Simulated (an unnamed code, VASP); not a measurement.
**SnPt: VASP beside the unnamed code**

Wanted: the spread between two codes on one cell, functional and k mesh. The cell is generated by rule, not measured, and may not be a known phase. The cell is taken from a series of runs on this material, whose earlier steps may have relaxed, scaled, displaced or heated it; both programs get it as it stands.

Calculated with the unnamed code; plane waves, with VASP 6.6.1 beside it; PBE.

The structure was built from a prototype and need not be the compound's stable phase.

## (1) The starting structure

It takes space group P2/m (No. 10, monoclinic). Conventional cell: a = 4.781 Å, b = 3.381 Å, c = 4.781 Å, α = 90.00°, β = 90.00°, γ = 90.00°. Nearest to Pt lie 8 Sn at 2.84 to 3.02 Å and 2 Pt at 3.07 to 3.10 Å. Sn has 8 Pt at 2.84 to 3.02 Å nearest. Farther neighbours are not listed.

## (2) VASP: relaxation of cell and atoms, PBE

The relaxed volume is the usual yardstick between codes: in a stiff, nearly cubic crystal its relative difference is about their pressure difference at one cell divided by the bulk modulus.

Lines of VASP's logs that name or quote its potential files are left out.

INCAR reads:

```
SYSTEM = SnPt
PREC = Accurate
ENCUT = 500
EDIFF = 1E-07
NELM = 120
ISMEAR = 1
SIGMA = 0.15
LREAL = .FALSE.
ALGO = Normal
GGA = PE
NBANDS = 30
LASPH = .TRUE.
LORBIT = 11
LWAVE = .FALSE.
LCHARG = .FALSE.
ISIF = 3
IBRION = 2
NSW = 80
EDIFFG = -0.005
GGA_COMPAT = .FALSE.
NELMIN = 4
KPAR = 2
```

POSCAR reads:

```
SnPt
1.0
   -3.3808510000      0.0000000000      0.0000000000
    0.0000000000     -3.3808510000     -3.3808510000
    0.0000000000     -3.3808510000      3.3808510000
Pt Sn
2 2
Direct
    0.0000000000      0.4978869226      0.4540355372
    0.0000000000      0.0021132253      0.0459646107
    0.5000000000      0.9989160274      0.5235818586
    0.5000000000      0.5010841206      0.9764182894
```

KPOINTS reads:

```
Automatic mesh
0
Gamma
12 8 8
0 0 0
```

PAW data sets: Pt and Sn_d (PBE family, release 64).

On the command line:

```bash
$ mpirun -np 2 vasp_std
```

Numbers of over 12 decimals in the logs are rounded to 6 here.

The program printed:

```text
[banner, memory and clock lines left out]
running    2 mpi-ranks, on    1 nodes
 distrk:  each k-point on    1 cores,    2 groups
 distr:  one band on    1 cores,    1 groups

 POSCAR found type information on POSCAR PtSn
 POSCAR found :  2 types and       4 ions
 LDA part: xc-table for (Slater+PW92), standard interpolation
 POSCAR, INCAR and KPOINTS ok, starting setup
 FFT: planning ... GRIDC
 FFT: planning ... GRID_SOFT
 FFT: planning ... GRID
 WAVECAR not read
 entering main loop
       N       E                     dE             d eps       ncg     rms          rms(c)
DAV:   1     0.483045214348E+03    0.48305E+03   -0.22595E+04 15090   0.235E+03
DAV:   2     0.403721035817E+02   -0.44267E+03   -0.42438E+03 14548   0.610E+02
DAV:   3    -0.186363339711E+02   -0.59008E+02   -0.55585E+02 16046   0.174E+02
DAV:   4    -0.211730690378E+02   -0.25367E+01   -0.24868E+01 16774   0.380E+01
DAV:   5    -0.212519541652E+02   -0.78885E-01   -0.78868E-01 18720   0.698E+00    0.968E+00
DAV:   6    -0.208591595449E+02    0.39279E+00   -0.14879E+00 15684   0.820E+00    0.504E+00
DAV:   7    -0.207888767094E+02    0.70283E-01   -0.14968E-01 18418   0.403E+00    0.279E+00
DAV:   8    -0.207694389549E+02    0.19438E-01   -0.59003E-02 17280   0.188E+00    0.341E-01
DAV:   9    -0.207686132707E+02    0.82568E-03   -0.37623E-03 18474   0.721E-01    0.147E-01
DAV:  10    -0.207685403459E+02    0.72925E-04   -0.67252E-04 16808   0.246E-01    0.272E-02
DAV:  11    -0.207685417668E+02   -0.14209E-05   -0.20011E-05 16648   0.361E-02    0.775E-03
DAV:  12    -0.207685426260E+02   -0.85912E-06   -0.25393E-06 18160   0.139E-02    0.264E-03
DAV:  13    -0.207685423178E+02    0.30818E-06   -0.16791E-07 10316   0.369E-03    0.779E-04
DAV:  14    -0.207685422962E+02    0.21622E-07   -0.29339E-08  8232   0.184E-03
   1 F= -.20768542E+02 E0= -.20768076E+02  d E =-.207685E+02
[... from here on, the cycles between the ionic steps are left out ...]
   2 F= -.20774675E+02 E0= -.20774394E+02  d E =-.613231E-02
   3 F= -.20774710E+02 E0= -.20774439E+02  d E =-.616759E-02
  12 F= -.20784745E+02 E0= -.20784539E+02  d E =-.228312E-03
  13 F= -.20784595E+02 E0= -.20784368E+02  d E =-.780695E-04
  14 F= -.20784752E+02 E0= -.20784537E+02  d E =-.235212E-03
  15 F= -.20784786E+02 E0= -.20784568E+02  d E =-.338938E-04
  16 F= -.20784852E+02 E0= -.20784630E+02  d E =-.999109E-04
  17 F= -.20784825E+02 E0= -.20784604E+02  d E =-.728696E-04
  18 F= -.20784867E+02 E0= -.20784643E+02  d E =-.114569E-03
  19 F= -.20784874E+02 E0= -.20784652E+02  d E =-.728100E-05
  20 F= -.20784892E+02 E0= -.20784673E+02  d E =-.256539E-04
 curvature:  -1.15 expect dE=-0.173E-04 dE for cont linesearch -0.983E-05
 ZBRENT: increasing intervall
 opt :   2.5828  next Energy=   -20.784912 (dE=-0.451E-04)
 bond charge predicted
       N       E                     dE             d eps       ncg     rms          rms(c)
DAV:   1    -0.207849151128E+02   -0.22738E-04   -0.26292E-02 14502   0.835E-01    0.456E-02
DAV:   2    -0.207849318213E+02   -0.16708E-04   -0.64439E-04 21542   0.222E-01    0.246E-02
DAV:   3    -0.207849184749E+02    0.13346E-04   -0.22438E-05 20442   0.414E-02    0.134E-02
DAV:   4    -0.207849134803E+02    0.49946E-05   -0.86240E-06 21212   0.307E-02    0.304E-03
DAV:   5    -0.207849133079E+02    0.17238E-06   -0.18069E-06 15360   0.105E-02    0.156E-03
DAV:   6    -0.207849131324E+02    0.17554E-06   -0.11494E-07  8136   0.353E-03    0.598E-04
DAV:   7    -0.207849131147E+02    0.17668E-07   -0.32121E-08  7464   0.184E-03
  21 F= -.20784913E+02 E0= -.20784700E+02  d E =-.464799E-04
 curvature:  -2.28 expect dE=-0.103E-04 dE for cont linesearch -0.198E-05
 trial: gam=-0.04618 g(F)=  0.307E-06 g(S)=  0.421E-05 ort = 0.621E-05 (trialstep = 0.723E+00)
 search vector abs. value=  0.404E-05
 reached required accuracy - stopping structural energy minimisation
```

OUTCAR, selected parts (step 2):

```text
ion  position               nearest neighbor table
   1  0.000  0.498  0.454-   4 2.84   4 2.84   3 2.94   3 2.94   3 2.95   3 2.95   4 3.02   4 3.02
                             2 3.07   2 3.10
   2  0.000  0.002  0.046-   3 2.84   3 2.84   4 2.94   4 2.94   4 2.95   4 2.95   3 3.02   3 3.02
                             1 3.07   1 3.10
   3  0.500  0.999  0.524-   2 2.84   2 2.84   1 2.94   1 2.94   1 2.95   1 2.95   2 3.02   2 3.02
                             4 3.22   4 3.23   4 3.54   4 3.55
   4  0.500  0.501  0.976-   1 2.84   1 2.84   2 2.94   2 2.94   2 2.95   2 2.95   1 3.02   1 3.02
                             3 3.22   3 3.23   3 3.54   3 3.55

  LATTYP: Found a simple tetragonal cell.
 ALAT       =     4.7812453366
 C/A-ratio  =     0.7071067812

 Subroutine GETGRP returns: Found  4 space group operations
 (whereof  2 operations were pure point group operations)

The static configuration has the point symmetry C_1h.
 The point group associated with its full space group is C_2h.

 Found    238 irreducible k-points:

   k-points           NKPTS =    238   k-points in BZ     NKDIM =    238   number of bands    NBANDS=     30

   dimension x,y,z NGX =    28 NGY =   36 NGZ =   36
   dimension x,y,z NGXF=    56 NGYF=   72 NGZF=   72

   ENCUT  =  500.0 eV  36.75 Ry    6.06 a.u.   6.16  8.72  8.72*2*pi/ulx,y,z

   NELECT =      48.0000    total number of electrons

 k-points in reciprocal lattice and weights: Automatic mesh
   0.00000000  0.00000000  0.00000000       0.001
   0.08333333  0.00000000  0.00000000       0.003
   0.16666667  0.00000000  0.00000000       0.003
   0.25000000  0.00000000  0.00000000       0.003
   0.33333333  0.00000000  0.00000000       0.003
   0.41666667  0.00000000  0.00000000       0.003
   0.50000000  0.00000000  0.00000000       0.001
   0.00000000  0.12500000  0.00000000       0.003
   0.00000000  0.00000000  0.12500000       0.003
[...]
0.41666667  0.50000000  0.50000000       0.003
   0.50000000  0.50000000  0.50000000       0.001

 average (electrostatic) potential at core
       1 -63.5258       2 -63.5258       3 -96.9244       4 -96.9244

 E-fermi :  10.3170

 k-point     1 :       0.0000    0.0000    0.0000
  band No.  band energies     occupation
    ...
     21       8.2296      2.00000
     22       8.3471      2.00000
     23       8.3728      2.00000
     24       9.9880      2.00815
     25      10.3500      0.63765
     26      12.4958     -0.00000
     27      12.7649     -0.00000
     28      13.0711     -0.00000
     29      14.6125      0.00000
     30      16.8832      0.00000

 k-point     2 :       0.0833    0.0000    0.0000
  band No.  band energies     occupation
    ...
     21       8.0373      2.00000
     22       8.4747      2.00000
     23       8.4819      2.00000
     24       9.9805      2.00675
     25      10.3198      0.96896
     26      12.0992     -0.00000
     27      12.6979     -0.00000
     28      12.9693     -0.00000
     29      15.2066      0.00000
     30      16.3275      0.00000

 k-point     3 :       0.1667    0.0000    0.0000
  band No.  band energies     occupation
    ...
     20       7.8846      2.00000
     21       8.5682      2.00000
     22       8.7660      2.00000
     23       8.9111      2.00000
     24       9.7376      2.00000
     25      10.3666      0.47281
     26      10.7085     -0.00140
     27      13.2698     -0.00000
     28      13.5322      0.00000
     29      15.2569      0.00000
    ...

  Total        0.0175905     -0.0022489     -0.0030791      0.0000000     -0.0035523      0.0000000
  in kB        0.3629378     -0.0464010     -0.0635296      0.0000000     -0.0732930      0.0000000
  external PRESSURE =       0.0843358 kB  Pullay stress =       0.0000000 kB

  energy-cutoff  :      500.00
  volume of cell :       77.65
      direct lattice vectors                 reciprocal lattice vectors
    -3.294678240  0.000000000  0.000000000    -0.303519776  0.000000000  0.000000000
     0.000000000 -3.400028442 -3.400176575     0.000000000 -0.147058506 -0.147050274
     0.000000000 -3.465838228  3.466032244     0.000000000 -0.144264349  0.144258064

 POSITION                                       TOTAL-FORCE (eV/Angst)
 -----------------------------------------------------------------------------------
      0.00000     -3.26188     -0.13705         0.000000     -0.000566     -0.000253
      0.00000     -0.17105      0.16997         0.000000      0.000566      0.000253
     -1.64734     -5.22095     -1.57826         0.000000     -0.000611     -0.001558
     -1.64734     -5.07785      1.67704         0.000000      0.000611      0.001558
 -----------------------------------------------------------------------------------
    total drift:                               -0.000000      0.000000      0.000000

  FREE ENERGIE OF THE ION-ELECTRON SYSTEM (eV)
  ---------------------------------------------------
  free  energy   TOTEN  =       -20.7849131147 eV

  energy  without entropy=      -20.7842745460  energy(sigma->0) =      -20.78470026

 reached required accuracy - stopping structural energy minimisation

 total charge
# of ion       s       p       d       tot
------------------------------------------
    1        0.616   0.380   8.208   9.204
    2        0.616   0.380   8.208   9.204
    3        1.191   0.971  10.048  12.210
    4        1.191   0.971  10.048  12.210
--------------------------------------------------
tot          3.615   2.701  36.512  42.828

[... 3 further parts left out ...]
```

CONTCAR:

```
SnPt
   1.00000000000000
    -3.2946782397521837    0.0000000000000000    0.0000000000000000
     0.0000000000000000   -3.4000284416931481   -3.4001765753074142
     0.0000000000000000   -3.4658382277237965    3.4660322436110813
  Pt              Sn
     2     2
Direct
     0.0000000000000000    0.4998400003529944    0.4508031385057256
     0.0000000000000000    0.0001601475470089    0.0491970093942707
     0.5000000000000000    0.9998682843820482    0.5255204750101282
     0.5000000000000000    0.5001318636179498    0.9744796729898698
```

## (3) the unnamed code: relaxation of cell and atoms, PBE

The unnamed code runs on its default PAW (the set named soft_2) files.

The same cell, functional, mesh and smearing now go to the unnamed code, which takes its cutoff from its data sets.

input.yaml reads:

```yaml
crystal:
  lattice:
    - [-3.3808514485, 0.0, 0.0]
    - [0.0, -3.3808514485, -3.3808514485]
    - [0.0, -3.3808514485, 3.3808514485]
  atoms:
    - { symbol: Pt, position: [0.0, 0.4978869572, 0.4540354332] }
    - { symbol: Pt, position: [0.0, 1.0021130428, 1.0459645668] }
    - { symbol: Sn, position: [0.5, -0.0010840794, 0.5235817471] }
    - { symbol: Sn, position: [0.5, 0.5010840794, -0.0235817471] }
kpoints:
  mp_grid: { grid: [12, 8, 8] }
hamiltonian:
  xc: pbe
scf:
  occupations: { method: methfessel_paxton, width: 0.15 }
output:
  forces: true
  stress: true
  eigenvalues: true
relax:
  adjacent_minimum: "off"
  f_tol: 0.002
  max_steps: 120
  cell: { stress_tol: 0.03 }
```

On the command line:

```bash
$ dft run input.yaml --threads 4 --pin off --max-ram 7168MiB --backend cpu --events-out ev --progress --plain --runs-dir out
```

The program printed:

```text
Engine: dft, x86_64-unknown-linux-gnu
Pseudopotentials: kind: paw
Pseudopotential: Pt, paw, valence charge 18, recommended cutoff 420 eV (normal), Pt.paw
Pseudopotential: Sn, paw, valence charge 14, recommended cutoff 420 eV (normal), Sn.paw
Functional definition: PBE
  parameter kappa = 0.804
  parameter beta = 0.066725
  exchange = pbe_x(kappa = kappa, mu = beta*pi^2/3)
  correlation = pbe_c(beta = beta)
Crystal: 4 atoms, lattice volume = 77.287 Å³
Basis set: ecut = 420 eV, 1507 PW (Γ), exchange–correlation on 48×64×64 points (8 copies of the dense FFT grid, shifted against one another)
Bands: 39, of which v1, the nominal top of the filled ones, is band 32 counted from 1 (31 counted from 0)
Symmetry: 4 space group operations
Space group: P2/m (ITA 10), of the structure as read, at distance tolerance 4.3e-5 Å
k-points: 238 of 768
Non-local potential: Pt, projectors of the file, l = 0: 3, l = 1: 2, l = 2: 2, l = 3: 1
Non-local potential: Sn, projectors of the file, l = 0: 2, l = 1: 2, l = 2: 2, l = 3: 2
PAW form: soft (Blöchl's): semilocal exchange-correlation on the pseudo side does not see the compensation charge
PAW one-centre angular grid: Pt, 590 points (default); XC on 64 Gauss nodes
PAW one-centre angular grid: Sn, 590 points (default); XC on 64 Gauss nodes
Initial density: superposition of atomic densities (neutral atoms: chi_scale 0, normalization atom), corrected by the library's trained network
Initial wavefunctions: pseudopotential atomic-orbital guess
Functional: x = pbe(κ = 0.804, μ = 0.219515), c = pbe(β = 0.066725)
SCF iter   1: F=—  HF=-37095.325543 eV  |F-HF|=—  |Δ(HF+E_count)|=         —  Δρ=3.20e-3  dr2=5.46e-3  ethr=1.77e-3  ⟨swp⟩=6.8  Hψ=37139  notcnv=0
preconditioner: auto → Kerker (q_TF=auto, 2.644 Å⁻¹)  [metal: Δε(μ)=0.013 eV  Ē_g=15.345 eV  σ=0.150 eV  W_gap=0.08  n_scr=30 (ndim 8)  ℏωp=29.3 eV  f_vac=0.000  D(μ)=2.08/eV (n_scr^D=10)]
SCF iter   2: F=—  HF=-37095.325765 eV  |F-HF|=—  |Δ(HF+E_count)|=   2.22e-4  S|Δr|=    0.00e0  Δρ=1.94e-3  dr2=2.05e-3  ethr=8.54e-6  ⟨swp⟩=2.6  Hψ=16382  notcnv=0
SCF iter   3: F=—  HF=-37095.325807 eV  |F-HF|=—  |Δ(HF+E_count)|=   4.13e-5  S|Δr|=    0.00e0  Δρ=3.36e-4  dr2=1.14e-4  ethr=3.20e-6  ⟨swp⟩=2.3  Hψ=11931  notcnv=0
SCF iter   4: F=—  HF=-37095.325779 eV  |F-HF|=—  |Δ(HF+E_count)|=   2.73e-5  S|Δr|=    0.00e0  Δρ=1.22e-4  dr2=1.29e-5  ethr=1.78e-7  ⟨swp⟩=2.4  Hψ=13800  notcnv=0
SCF iter   5: F=—  HF=-37095.325778 eV  |F-HF|=—  |Δ(HF+E_count)|=   1.47e-6  S|Δr|=    0.00e0  Δρ=2.22e-5  dr2=3.60e-7  ethr=2.01e-8  ⟨swp⟩=2.2  Hψ=13157  notcnv=0
SCF iter   6: F=-37095.325778 eV  HF=-37095.325778 eV  |F-HF|=7.39e-9  |Δ(HF+E_count)|=   5.57e-8  S|Δr|=    0.00e0  Δρ=4.98e-6  dr2=2.05e-8  ethr=1.56e-10  ⟨swp⟩=8.5  Hψ=40293  notcnv=0
SCF 1 converged in 6 iterations: F = -37095.325778 eV  dr2 = 2.05e-8
  greatest PAW one-centre occupation: 1.000 electrons in one spin orbital (limit 2), on the Pt atom at site 1 (counted from 0), in its partial waves of l = 0
relax step   1: F+E_penalty+E_count = -37095.32577799 eV  Δ(F+E_penalty+E_count) = +0.000e0 eV  max|allowed force component| = 1.991e-2 eV/Å  Δτ_max = 0.0000 Å  P = +0.776 GPa  Ω = 77.287 Å³  (6 SCF iters, dr2 threshold 1.00e-7 eV, accepted)
[...]
relax step  13: F+E_penalty+E_count = -37095.34200938 eV  Δ(F+E_penalty+E_count) = -1.686e-5 eV  max|allowed force component| = 9.101e-3 eV/Å  Δτ_max = 0.0029 Å  P = -0.018 GPa  Ω = 77.776 Å³  energy of the carried Pulay correction = -2.322e-4 eV  (8 SCF iters, rejected (line search))
[...]
relax step  14: F+E_penalty+E_count = -37095.34201643 eV  Δ(F+E_penalty+E_count) = -2.392e-5 eV  max|allowed force component| = 3.887e-4 eV/Å  Δτ_max = 0.0014 Å  P = -0.002 GPa  Ω = 77.790 Å³  energy of the carried Pulay correction = -2.387e-4 eV  (7 SCF iters, accepted)
[...]
relax step  15: F+E_penalty+E_count = -37095.34233412 eV  Δ(F+E_penalty+E_count) = -3.177e-4 eV  max|allowed force component| = 2.283e-4 eV/Å  Δτ_max = 0.0000 Å  P = -0.004 GPa  Ω = 77.790 Å³  stress off target by 1.30e-2 GPa  SCF on the basis re-selected at this cell (its energy is not comparable with the rows above)  (5 SCF iters)
basis re-selected at this cell: Δ(F+E_penalty+E_count) = -3.177e-4 eV, ΔP = -0.002 GPa vs the last step (what re-selecting the basis moved, of the pressure what is left beyond the Pulay correction that the steps carried, after the strain that the cell walked since its last selection, with what the two solves' SCF thresholds leave and, on support functions, any second-order correction that the steps lacked; it is no measure of the basis error at this ecutwfc). The dense FFT grid was sized anew with the basis: this SCF ran on 24×32×36 points, the steps before it on 24×32×32, so part of this shift can come from that change (see relax.cell in the input reference). [rest of the remark cut]
SCF converged after 5 iterations
Stability not checked: this state was not tested for a lower state beside it, because cold or Methfessel-Paxton smearing, or corrected tetrahedra, fill the levels in a way that the test cannot read (fill_not_monotonic; see scf.lower_state_search)
Free energy (F): -37095.342334 eV
Harris-Foulkes:  -37095.342334 eV  (|F-HF|=0.00e0)
Internal energy: -37095.342414 eV  (E = F + TS)
E sigma→0 (E₀):  -37095.342354 eV
Entropy (-TS):   0.000080 eV (0.020 meV/atom)
Fermi energy:    16.935395 eV
--- Per-component energies (eV) ---
  E_band       = -478.616680
  E_kinetic    = 1653.315655
  E_local      = -4924.654623  (includes V_loc(G=0)·N_el)
  E_nonlocal   = 338.024210
  E_hartree    = 2273.666835
  E_xc         = -1289.033207
  E_vxc        = -798.410668  (∫ρ·V_xc dr)
  E_paw        = -27184.942061  (= ΣΔE_a)
  E_vpaw       = -1294.225278  (= ΣTr[D̂ρ^β])
  E_aug_tail   = 0.000391  (compensation charges beyond the density's cutoff)
  E_ewald      = -7961.719614
  E_smearing   = 0.000080  (= −TS)
  E_closure    = 0.000000  (closes the sum)
  Σ components = -37095.342334   (vs F -37095.342334, Δ=0.00e0)
--- Forces (eV/Å), atoms counted from 1 ---
  atom   1  Pt     0.00000000    -0.00007903     0.00022825
  atom   2  Pt     0.00000000     0.00007903    -0.00022825
  atom   3  Sn     0.00000000    -0.00021953     0.00018193
  atom   4  Sn     0.00000000     0.00021953    -0.00018193
  max |Σ_I F_I| component: 0.00e0 eV/Å
--- Stress (GPa, compression-positive) ---
       -0.013002       0.000000       0.000000
        0.000000       0.000866      -0.003607
        0.000000      -0.003607      -0.001061
  P = ⅓ Tr σ = -0.0044 GPa (-0.044 kbar)
--- Band table (eV; the first three rows and the last of 238) ---
  k-point 0: bands = [... 28 lower, 14.8332, 14.9765, 14.9969, 16.5691, 17.0345, 19.1740, 19.3910, 19.6307, ... 3 higher]
  k-point 1: bands = [... 28 lower, 14.7806, 14.8197, 15.1457, 16.9329, 17.2571, 18.6519, 19.1778, 19.8600, ... 3 higher]
  k-point 2: bands = [... 28 lower, 14.4536, 14.7851, 15.5180, 16.7230, 18.0981, 18.6574, 18.8082, 20.4777, ... 3 higher]
  k-point 237: bands = [... 28 lower, 14.3791, 14.3793, 15.6006, 15.6007, 16.9125, 16.9127, 17.3833, 17.3835, ... 3 higher]
--- Relaxed structure (14 steps of the walk, 11 accepted, 1 SCFs on fresh bases) ---
  F+E_penalty+E_count = -37095.34233412 eV   max|allowed force component| = 2.283e-4 eV/Å   (the final SCF, on the basis selected at the relaxed cell)
  cell:  # Å, volume = 77.7900 Å³
    - [-3.304077, 0.0, 0.0]
    - [0.0, -3.379994, -3.380098]
    - [0.0, -3.482687, 3.482791]
  atoms:
    - { symbol: Pt, position: [0.0, 0.500012, 0.450404] }
    - { symbol: Pt, position: [0.0, 0.999988, 1.049596] }
    - { symbol: Sn, position: [0.5, 3.7204631286869017e-6, 0.524642] }
    - { symbol: Sn, position: [0.5, 0.499996, -0.024642] }
```

It took 2.6 min on 4 threads of Intel Xeon Platinum 8259CL at 2.50GHz (Skylake/Cascade Lake), shared host.

## (4) Comparison

Known differences besides the potentials themselves: the data sets hold 64 valence electrons in the unnamed code (on its default PAW (the set named soft_2) files) and 48 in VASP; the cutoff is 420 eV in the unnamed code and 500 eV in VASP; the unnamed code adds a Pulay correction to the stress that steers its cell, VASP none. Total energies have different zeros and are not compared.

The two programs side by side:

```tsv
quantity	unnamed code	VASP	difference
volume (Å³)	77.79	77.65	+0.18 %
edge a after relaxation, in the typed setting (Å)	3.304	3.295	+0.29 %
edge b after relaxation, in the typed setting (Å)	4.780	4.809	-0.59 %
edge c after relaxation, in the typed setting (Å)	4.925	4.902	+0.48 %
```

## (5) Results

```yaml
difference_in_edge_b_after_relaxation_in_the_typed_setting_relaxation_of_cell_and_atoms_pbe: -0.59 %
```

In words: The difference in edge b after relaxation, in the typed setting is -0.59 % (relaxation of cell and atoms, PBE), within the 1.2 % picked in this series as the mark of a large difference, as far as the stopping tolerances let one tell. The data sets hold unlike numbers of valence electrons (64 in the unnamed code and 48 in VASP), so part of the differences may come from the potentials. Such differences can come from data sets, numerical settings and the points named under the comparisons, not from the functional's error against experiment.

[Lines on the potential files, build, host, timing and source positions are cut from VASP's logs without a mark.]

[Logs are printed without paths, hosts, clocks, repeated set-up lines and the standing remarks that a program may print on its own settings, such as how far it seeks lower states.]

[Hosts, paths, dates, database ids (printed as entryN), source tags and the programs' standing remarks are cut or masked in the printed files.]

[VASP runs that did not converge can be left out without a line of their own.]
